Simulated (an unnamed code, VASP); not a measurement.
## VInSi (VInSi in the AlB2 type) in two plane-wave programs

Wanted: the spread between two codes on one cell, functional and k mesh. The cell is generated by rule, not measured, and may not be a known phase. Of the first pair: The two relaxations start from unlike cells of this crystal (the structure described is the unnamed code's start), so only their ends are compared.

Calculated with the unnamed code; plane waves, with VASP 6.6.1 beside it; PBE.

**1. The structure**

Symmetry: P-6m2, No. 187, hexagonal system. Conventional cell: a = 4.038 Å, b = 4.038 Å, c = 4.240 Å, α = 90.00°, β = 90.00°, γ = 120.00°. Nearest to V lie 6 Si at 3.15 Å and 6 In at 3.15 Å. Nearest to Si lie 3 In at 2.33 Å and 6 V at 3.15 Å. Nearest to In lie 3 Si at 2.33 Å and 6 V at 3.15 Å. Farther neighbours are not listed.

**2. The unnamed code: relaxation of cell and atoms, PBE**

The unnamed code runs on its PAW soft_1 files.

The relaxed volume is the usual yardstick between codes: in a stiff, nearly cubic crystal its relative difference is about their pressure difference at one cell divided by the bulk modulus.

input.yaml

```yaml
crystal:
  lattice:
    - [4.03801, 0.0, 0.0]
    - [-2.01901, 3.49702, 0.0]
    - [0.0, 0.0, 4.23991]
  atoms:
    - { symbol: V, position: [0.0, 0.0, 0.0] }
    - { symbol: Si, position: [0.33333333, 0.66666667, 0.5] }
    - { symbol: In, position: [0.66666667, 0.33333333, 0.5] }
kpoints:
  mp_grid: { grid: [9, 9, 8] }
hamiltonian:
  xc: pbe
  pseudopotentials: { kind: paw, paw: { folder: soft_1 } }
scf:
  occupations: { method: gaussian, width: 0.1 }
output:
  forces: true
  stress: true
  eigenvalues: true
relax:
  adjacent_minimum: "off"
  f_tol: 0.005
  max_steps: 80
  cell: { stress_tol: 0.05 }
```

Started as:

```bash
$ dft run input.yaml --threads 4 --pin off --max-ram 12288MiB --backend cpu --events-out ev --progress --plain --runs-dir out
```

Numbers of over 12 decimals in the logs are rounded to 6 here.

Output:

```text
Engine: dft, aarch64-unknown-linux-gnu
Pseudopotentials: kind: paw
Pseudopotential: V, paw, valence charge 13, recommended cutoff 420 eV (normal), soft_1/V.paw
Pseudopotential: Si, paw, valence charge 4, recommended cutoff 420 eV (normal), soft_1/Si.paw
Pseudopotential: In, paw, valence charge 13, recommended cutoff 420 eV (normal), soft_1/In.paw
Functional definition: PBE
  parameter kappa = 0.804
  parameter beta = 0.066725
  exchange = pbe_x(kappa = kappa, mu = beta*pi^2/3)
  correlation = pbe_c(beta = beta)
Crystal: 3 atoms, lattice volume = 59.872 Å³
Basis set: ecut = 420 eV, 1191 PW (Γ), exchange–correlation on 54×54×60 points (8 copies of the dense FFT grid, shifted against one another)
Bands: 19, of which v1, the nominal top of the filled ones, is band 15 counted from 1 (14 counted from 0)
Symmetry: 12 space group operations
Space group: P-6m2 (ITA 187), of the structure as read, at distance tolerance 3.9e-5 Å
k-points: 60 of 648 (time reversal used)
Non-local potential: V, projectors of the file, l = 0: 3, l = 1: 2, l = 2: 3, l = 3: 1
Non-local potential: Si, projectors of the file, l = 0: 2, l = 1: 2, l = 2: 1
Non-local potential: In, projectors of the file, l = 0: 2, l = 1: 2, l = 2: 2, l = 3: 1
PAW form: soft (Blöchl's): semilocal exchange-correlation on the pseudo side does not see the compensation charge
PAW one-centre angular grid: V, 590 points (default); XC on 64 Gauss nodes
PAW one-centre angular grid: Si, 110 points (default); XC on 64 Gauss nodes
PAW one-centre angular grid: In, 590 points (default); XC on 64 Gauss nodes
Initial density: superposition of atomic densities (chi_scale 0.1, normalization cell, long waves kept (reshape's long-wave potential 0.00 eV rms))
Initial wavefunctions: pseudopotential atomic-orbital guess
Functional: x = pbe(κ = 0.804, μ = 0.219515), c = pbe(β = 0.066725)
SCF iter   1: F=—  HF=-9142.630909 eV  |F-HF|=—  |Δ(HF+E_count)|=         —  Δρ=4.90e-2  dr2=1.84e0  ethr=3.10e-3  ⟨swp⟩=6.0  Hψ=5625  notcnv=0
preconditioner: auto → Kerker (q_TF=auto, 2.432 Å⁻¹)  [metal: Δε(μ)=0.007 eV  Ē_g=9.014 eV  σ=0.100 eV  W_gap=0.04  n_scr=20 (ndim 8)  ℏωp=22.5 eV  f_vac=0.000  D(μ)=6.84/eV (n_scr^D=84)]
SCF iter   2: F=—  HF=-9142.364959 eV  |F-HF|=—  |Δ(HF+E_count)|=   2.66e-1  Δρ=2.18e-2  dr2=3.19e-1  ethr=3.10e-3  ⟨swp⟩=2.8  Hψ=2415  notcnv=0
SCF iter   3: F=—  HF=-9142.327961 eV  |F-HF|=—  |Δ(HF+E_count)|=   3.70e-2  Δρ=9.74e-3  dr2=3.71e-2  ethr=1.06e-3  ⟨swp⟩=2.5  Hψ=1806  notcnv=0
SCF iter   4: F=—  HF=-9142.323378 eV  |F-HF|=—  |Δ(HF+E_count)|=   4.58e-3  Δρ=5.82e-3  dr2=9.44e-3  ethr=1.24e-4  ⟨swp⟩=2.4  Hψ=1807  notcnv=0
SCF iter   5: F=—  HF=-9142.321375 eV  |F-HF|=—  |Δ(HF+E_count)|=   2.00e-3  Δρ=1.05e-3  dr2=8.33e-4  ethr=3.15e-5  ⟨swp⟩=1.5  Hψ=1311  notcnv=0
SCF iter   6: F=—  HF=-9142.321310 eV  |F-HF|=—  |Δ(HF+E_count)|=   6.51e-5  Δρ=2.15e-4  dr2=2.91e-5  ethr=2.78e-6  ⟨swp⟩=2.0  Hψ=1429  notcnv=0
SCF iter   7: F=—  HF=-9142.321345 eV  |F-HF|=—  |Δ(HF+E_count)|=   3.51e-5  Δρ=6.13e-5  dr2=2.98e-6  ethr=9.71e-8  ⟨swp⟩=2.7  Hψ=1934  notcnv=0
SCF iter   8: F=—  HF=-9142.321345 eV  |F-HF|=—  |Δ(HF+E_count)|=   2.88e-7  Δρ=2.20e-5  dr2=4.37e-7  ethr=9.93e-9  ⟨swp⟩=2.5  Hψ=1901  notcnv=0
SCF iter   9: F=-9142.321345 eV  HF=-9142.321345 eV  |F-HF|=3.38e-9  |Δ(HF+E_count)|=   6.37e-8  Δρ=5.51e-6  dr2=2.29e-8  ethr=3.33e-10  ⟨swp⟩=5.3  Hψ=4740  notcnv=0
SCF 1 converged in 9 iterations: F = -9142.321345 eV  dr2 = 2.29e-8
  greatest PAW one-centre occupation: 0.999 electrons in one spin orbital (limit 2), on the V atom at site 0 (counted from 0), in its partial waves of l = 0
relax step   1: F+E_penalty+E_count = -9142.32134486 eV  Δ(F+E_penalty+E_count) = +0.000e0 eV  max|allowed force component| = 1.156e-16 eV/Å  Δτ_max = 0.0000 Å  P = +3.598 GPa  Ω = 59.872 Å³  (9 SCF iters, dr2 threshold 1.00e-7 eV, accepted)
[...]
relax step  13: F+E_penalty+E_count = -9144.90883391 eV  Δ(F+E_penalty+E_count) = -5.478e-4 eV  max|allowed force component| = 9.406e-17 eV/Å  Δτ_max = 0.0000 Å  P = +0.040 GPa  Ω = 49.871 Å³  energy of the carried Pulay correction = -6.144e-5 eV  (6 SCF iters, dr2 threshold 3.00e-7 eV, accepted)
[...]
relax step  14: F+E_penalty+E_count = -9144.90883638 eV  Δ(F+E_penalty+E_count) = -2.479e-6 eV  max|allowed force component| = 1.033e-16 eV/Å  Δτ_max = 0.0000 Å  P = +0.000 GPa  Ω = 49.893 Å³  energy of the carried Pulay correction = -6.764e-5 eV  (6 SCF iters, dr2 threshold 1.40e-8 eV, accepted)
[...]
relax step  15: F+E_penalty+E_count = -9144.90890177 eV  Δ(F+E_penalty+E_count) = -6.538e-5 eV  max|allowed force component| = 1.079e-16 eV/Å  Δτ_max = 0.0000 Å  P = +0.001 GPa  Ω = 49.893 Å³  stress off target by 1.15e-3 GPa  SCF on the basis re-selected at this cell (its energy is not comparable with the rows above)  (9 SCF iters)
basis re-selected at this cell: Δ(F+E_penalty+E_count) = -6.538e-5 eV, ΔP = +0.000 GPa vs the last step (what re-selecting the basis moved, of the pressure what is left beyond the Pulay correction that the steps carried, after the strain that the cell walked since its last selection, with what the two solves' SCF thresholds leave and, on support functions, any second-order correction that the steps lacked; it is no m [...]
SCF converged after 9 iterations
Free energy (F): -9144.908902 eV
Harris-Foulkes:  -9144.908902 eV  (|F-HF|=1.82e-12)
Internal energy: -9144.895443 eV  (E = F + TS)
E sigma→0 (E₀):  -9144.902172 eV
Entropy (-TS):   -0.013459 eV (-4.486 meV/atom)
Fermi energy:    13.573248 eV
--- Per-component energies (eV) ---
  E_band       = -146.734137
  E_kinetic    = 557.186818
  E_local      = -2298.605213  (includes V_loc(G=0)·N_el)
  E_nonlocal   = 431.403995
  E_hartree    = 970.002181
  E_xc         = -315.165415
  E_vxc        = -283.769553  (∫ρ·V_xc dr)
  E_paw        = -5847.201874  (= ΣΔE_a)
  E_vpaw       = -492.955821  (= ΣTr[D̂ρ^β])
  E_aug_tail   = 0.001275  (compensation charges beyond the density's cutoff)
  E_ewald      = -2642.517210
  E_smearing   = -0.013459  (= −TS)
  E_closure    = 0.000000  (closes the sum)
  Σ components = -9144.908902   (vs F -9144.908902, Δ=0.00e0)
--- Forces (eV/Å), atoms counted from 1 ---
  atom   1  V      0.00000000    -0.00000000    -0.00000000
  atom   2  Si     0.00000000    -0.00000000    -0.00000000
  atom   3  In    -0.00000000     0.00000000     0.00000000
  max |Σ_I F_I| component: 6.48e-17 eV/Å
--- Stress (GPa, compression-positive) ---
        0.001146      -0.000000       0.000000
        0.000000       0.001146      -0.000000
        0.000000      -0.000000      -0.000455
  P = ⅓ Tr σ = 0.0006 GPa (0.006 kbar)
--- Band table (eV; the first three rows and the last of 60) ---
  k-point 0: bands = [... 11 lower, 9.5398, 9.7807, 11.7663, 13.2585, 13.2585, 14.9670, 14.9670, 15.7781]
  k-point 1: bands = [... 11 lower, 9.8617, 10.0761, 12.1130, 12.9831, 12.9831, 15.3409, 15.3409, 15.8091]
  k-point 2: bands = [... 11 lower, 10.7644, 10.9622, 12.3258, 12.4547, 12.4547, 15.0257, 15.5230, 15.5230]
  k-point 59: bands = [... 11 lower, 9.3318, 10.5775, 11.2233, 13.4829, 13.6280, 14.2303, 14.3338, 14.5936]
--- Relaxed structure (13 steps of the walk, 13 accepted, 2 SCFs on fresh bases) ---
  F+E_penalty+E_count = -9144.90890177 eV   max|allowed force component| = 1.079e-16 eV/Å   (the final SCF, on the basis selected at the relaxed cell)
  cell:  # Å, volume = 49.8933 Å³
    - [4.641380, 3.3180971186889948e-6, 0]
    - [-2.320693, 4.019552, 1.4224252865601542e-17]
    - [0, 1.7245993276263327e-17, 2.674343]
  atoms:
    - { symbol: V, position: [0, 0, 0] }
    - { symbol: Si, position: [0.333333, 0.666667, 0.5] }
    - { symbol: In, position: [0.666667, 0.333333, 0.5] }
```

Wall time 24 s (4 threads of Arm Neoverse V2, shared host); peak memory 0.44 GiB.

In the SCF lines HF is the Harris–Foulkes energy and dr2 the Hartree energy of the density residual, in eV; the loop may stop once dr2 is under the threshold and the program's other checks hold. Hψ counts applications of the Hamiltonian.

**3. VASP: relaxation of cell and atoms, PBE**

Its own start cell and the same functional, mesh and smearing now go to VASP, with its own data sets.

Lines of VASP's logs that name or quote its potential files are left out.

INCAR

```
SYSTEM = VInSi
PREC = Accurate
ENCUT = 500
EDIFF = 1E-07
NELM = 120
ISMEAR = 0
SIGMA = 0.1
LREAL = .FALSE.
ALGO = Normal
GGA = PE
NBANDS = 21
LASPH = .TRUE.
LORBIT = 11
LWAVE = .FALSE.
LCHARG = .FALSE.
ISIF = 3
IBRION = 2
NSW = 80
EDIFFG = -0.005
GGA_COMPAT = .FALSE.
NELMIN = 4
KPAR = 2
```

POSCAR

```
VInSi
1.0
    4.6348317876      0.0000033782      0.0000000000
   -2.3174193937      4.0138807517      0.0000000000
    0.0000000000      0.0000000000      2.6769074336
V Si In
1 1 1
Direct
    0.0000000000      0.0000000000      0.0000000000
    0.3333333333      0.6666666667      0.5000000000
    0.6666666667      0.3333333333      0.5000000000
```

KPOINTS

```
Automatic mesh
0
Gamma
9 9 8
0 0 0
```

Potentials, in the order of the species: V_sv, Si and In_d (PBE family, release 64).

Started as:

```bash
$ mpirun -np 2 vasp_std
```

Output:

```text
[banner, memory and clock lines left out]
running    2 mpi-ranks, on    1 nodes
 distrk:  each k-point on    1 cores,    2 groups
 distr:  one band on    1 cores,    1 groups

 POSCAR found type information on POSCAR V SiIn
 POSCAR found :  3 types and       3 ions
 LDA part: xc-table for (Slater+PW92), standard interpolation
 POSCAR, INCAR and KPOINTS ok, starting setup
 FFT: planning ... GRIDC
 FFT: planning ... GRID_SOFT
 FFT: planning ... GRID
 WAVECAR not read
 entering main loop
       N       E                     dE             d eps       ncg     rms          rms(c)
DAV:   1     0.262419001835E+03    0.26242E+03   -0.14595E+04  2520   0.174E+03
DAV:   2    -0.291938582967E+01   -0.26534E+03   -0.25792E+03  2570   0.448E+02
DAV:   3    -0.174519261425E+02   -0.14533E+02   -0.13983E+02  2953   0.114E+02
DAV:   4    -0.178975176949E+02   -0.44559E+00   -0.44185E+00  3002   0.197E+01
DAV:   5    -0.179153997357E+02   -0.17882E-01   -0.17864E-01  3634   0.404E+00    0.160E+01
DAV:   6    -0.197709365490E+02   -0.18555E+01   -0.33255E+01  2772   0.400E+01    0.177E+01
DAV:   7    -0.158764956007E+02    0.38944E+01   -0.15436E+01  2801   0.356E+01    0.572E+00
DAV:   8    -0.157558474388E+02    0.12065E+00   -0.95371E-01  2658   0.806E+00    0.950E-01
DAV:   9    -0.157534714737E+02    0.23760E-02   -0.31294E-02  3106   0.168E+00    0.681E-01
DAV:  10    -0.157524075210E+02    0.10640E-02   -0.35752E-03  3323   0.560E-01    0.209E-01
DAV:  11    -0.157524006824E+02    0.68386E-05   -0.35485E-04  3157   0.167E-01    0.589E-02
DAV:  12    -0.157524016320E+02   -0.94966E-06   -0.28875E-05  3432   0.570E-02    0.156E-02
DAV:  13    -0.157523994046E+02    0.22274E-05   -0.30156E-06  2866   0.177E-02    0.837E-03
DAV:  14    -0.157523985330E+02    0.87161E-06   -0.60979E-07  3003   0.835E-03    0.236E-03
DAV:  15    -0.157523984265E+02    0.10652E-06   -0.29172E-08  1465   0.189E-03    0.104E-03
DAV:  16    -0.157523984281E+02   -0.15752E-08   -0.92500E-09  1425   0.140E-03
   1 F= -.15752398E+02 E0= -.15745618E+02  d E =-.157524E+02
[...]
2 F= -.15752516E+02 E0= -.15745791E+02  d E =-.117988E-03
[...]
3 F= -.15752522E+02 E0= -.15745787E+02  d E =-.123410E-03
[...]
4 F= -.15752522E+02 E0= -.15745788E+02  d E =-.123439E-03
 curvature:  -0.41 expect dE=-0.847E-05 dE for cont linesearch -0.973E-08
 trial: gam= 0.07706 g(F)=  0.207E-44 g(S)=  0.207E-04 ort =-0.268E-05 (trialstep = 0.969E+00)
 search vector abs. value=  0.220E-04
 bond charge predicted
       N       E                     dE             d eps       ncg     rms          rms(c)
DAV:   1    -0.157527206571E+02   -0.19869E-03   -0.41792E-03  2663   0.864E-01    0.120E-01
DAV:   2    -0.157527722344E+02   -0.51577E-04   -0.12906E-03  2669   0.380E-01    0.124E-01
DAV:   3    -0.157525434467E+02    0.22879E-03   -0.56956E-04  2741   0.226E-01    0.299E-02
DAV:   4    -0.157525286063E+02    0.14840E-04   -0.45953E-05  2877   0.780E-02    0.969E-03
DAV:   5    -0.157525285681E+02    0.38166E-07   -0.29154E-06  3003   0.153E-02    0.419E-03
DAV:   6    -0.157525286716E+02   -0.10345E-06   -0.33174E-07  2723   0.565E-03    0.251E-03
DAV:   7    -0.157525287513E+02   -0.79764E-07   -0.36358E-08  1370   0.214E-03
   5 F= -.15752529E+02 E0= -.15745795E+02  d E =-.688466E-05
 trial-energy change:   -0.000007  1 .order   -0.000006   -0.000020    0.000007
 step:   0.7333(harm=  0.7100)  dis= 0.00000  next Energy=   -15.752530 (dE=-0.775E-05)
 reached required accuracy - stopping structural energy minimisation
```

Parts of OUTCAR (step 3):

```text
ion  position               nearest neighbor table
   1  0.000  0.000  0.000-   3 2.99   3 2.99   2 2.99   2 2.99   2 2.99   3 2.99   2 2.99   3 2.99
                             3 2.99   3 2.99   2 2.99   2 2.99
   2  0.333  0.667  0.500-   3 2.68   3 2.68   3 2.68   1 2.99   1 2.99   1 2.99   1 2.99   1 2.99
                             1 2.99
   3  0.667  0.333  0.500-   2 2.68   2 2.68   2 2.68   1 2.99   1 2.99   1 2.99   1 2.99   1 2.99
                             1 2.99

  LATTYP: Found a hexagonal cell.
 ALAT       =     4.6348317876
 C/A-ratio  =     0.5775630177

 Subroutine GETGRP returns: Found 12 space group operations
 (whereof 12 operations were pure point group operations)

The static configuration has the point symmetry D_3h.

 Found     60 irreducible k-points:

   k-points           NKPTS =     60   k-points in BZ     NKDIM =     60   number of bands    NBANDS=     21

   dimension x,y,z NGX =    36 NGY =   36 NGZ =   20
   dimension x,y,z NGXF=    72 NGYF=   72 NGZF=   40

   ENCUT  =  500.0 eV  36.75 Ry    6.06 a.u.   8.45  8.45  4.88*2*pi/ulx,y,z

   NELECT =      30.0000    total number of electrons

 k-points in reciprocal lattice and weights: Automatic mesh
   0.00000000  0.00000000  0.00000000       0.002
   0.11111111  0.00000000  0.00000000       0.009
   0.22222222  0.00000000  0.00000000       0.009
   0.33333333 -0.00000000  0.00000000       0.009
   0.44444444  0.00000000  0.00000000       0.009
   0.11111111  0.11111111  0.00000000       0.009
   0.22222222  0.11111111  0.00000000       0.019
   0.33333333  0.11111111  0.00000000       0.019
   0.44444444  0.11111111  0.00000000       0.009
[...]
0.33333333  0.22222222  0.50000000       0.019
   0.33333333  0.33333333  0.50000000       0.003

 average (electrostatic) potential at core
       1 -70.5897       2 -80.0303       3 -91.4844

 E-fermi :  10.1029

 k-point     1 :       0.0000    0.0000    0.0000
  band No.  band energies     occupation
    ...
     12       6.0734      2.00000
     13       6.3121      2.00000
     14       8.3015      2.00000
     15       9.7926      1.99999
     16       9.7926      1.99999
     17      11.4920      0.00000
     18      11.4920      0.00000
     19      12.3033      0.00000
     20      12.3033      0.00000
     21      14.4509      0.00000

 k-point     2 :       0.1111    0.0000    0.0000
  band No.  band energies     occupation
    ...
     12       6.0205      2.00000
     13       7.4584      2.00000
     14       8.2464      2.00000
     15       9.5524      2.00000
     16       9.7163      2.00000
     17      11.4770      0.00000
     18      11.4915      0.00000
     19      12.5527      0.00000
     20      12.6046      0.00000
     21      14.9906      0.00000

 k-point     3 :       0.2222    0.0000    0.0000
  band No.  band energies     occupation
    ...
     12       5.8916      2.00000
     13       7.4771      2.00000
     14       8.8168      2.00000
     15       9.5698      2.00000
     16       9.6567      2.00000
     17      11.4407      0.00000
     18      11.4901      0.00000
     19      12.8964      0.00000
     20      13.4004      0.00000
     21      16.4534      0.00000

  Total       -0.0002243     -0.0002243      0.0125824      0.0000000      0.0000000     -0.0000000
  in kB       -0.0072031     -0.0072031      0.4040285      0.0000000      0.0000000     -0.0000000
  external PRESSURE =       0.1298741 kB  Pullay stress =       0.0000000 kB

  energy-cutoff  :      500.00
  volume of cell :       49.90
      direct lattice vectors                 reciprocal lattice vectors
     4.641133390  0.000003382 -0.000000000     0.215464520  0.124398728 -0.000000000
    -2.320570200  4.019338099  0.000000000    -0.000000181  0.248797079 -0.000000000
    -0.000000000  0.000000000  2.674753920     0.000000000 -0.000000000  0.373866169

 POSITION                                       TOTAL-FORCE (eV/Angst)
 -----------------------------------------------------------------------------------
     -0.00000      0.00000      2.67475         0.000000      0.000000      0.000000
     -0.00000      2.67956      1.33738        -0.000000     -0.000000      0.000000
      2.32057      1.33978      1.33738        -0.000000     -0.000000     -0.000000
 -----------------------------------------------------------------------------------
    total drift:                               -0.000004     -0.000002     -0.000000

  FREE ENERGIE OF THE ION-ELECTRON SYSTEM (eV)
  ---------------------------------------------------
  free  energy   TOTEN  =       -15.7525287513 eV

  energy  without entropy=      -15.7390607544  energy(sigma->0) =      -15.74579475

 reached required accuracy - stopping structural energy minimisation

 total charge
# of ion       s       p       d       tot
------------------------------------------
    1        2.210   6.126   3.064  11.400
    2        0.772   0.778   0.000   1.551
    3        0.879   0.934   9.902  11.715
--------------------------------------------------
tot          3.861   7.839  12.966  24.666

[... 3 further parts left out ...]
```

This run has no spin polarisation, so a moment on V, if there is one, isn't seen.

**4. Comparison**

Known differences besides the potentials themselves: the cutoff is 420 eV in the unnamed code and 500 eV in VASP; the unnamed code adds a Pulay correction to the stress that steers its cell, VASP none. Total energies have different zeros and are not compared.

Compared:

```csv
quantity,unnamed code,VASP,difference
volume (Å³),49.89,49.90,+0.00 %
"edge a after relaxation, in the typed setting (Å)",4.641,4.641,+0.01 %
"edge c after relaxation, in the typed setting (Å)",2.674,2.675,-0.02 %
```

[end of part 1 of 2]

[Lines on the potential files, build, host, timing and source positions are cut from VASP's logs without a mark.]

[Logs are printed without paths, hosts, clocks, repeated set-up lines and the standing remarks that a program may print on its own settings, such as how far it seeks lower states.]

[Hosts, paths, dates, database ids (printed as entryN), source tags and the programs' standing remarks are cut or masked in the printed files.]

[VASP runs that did not converge can be left out without a line of their own.]
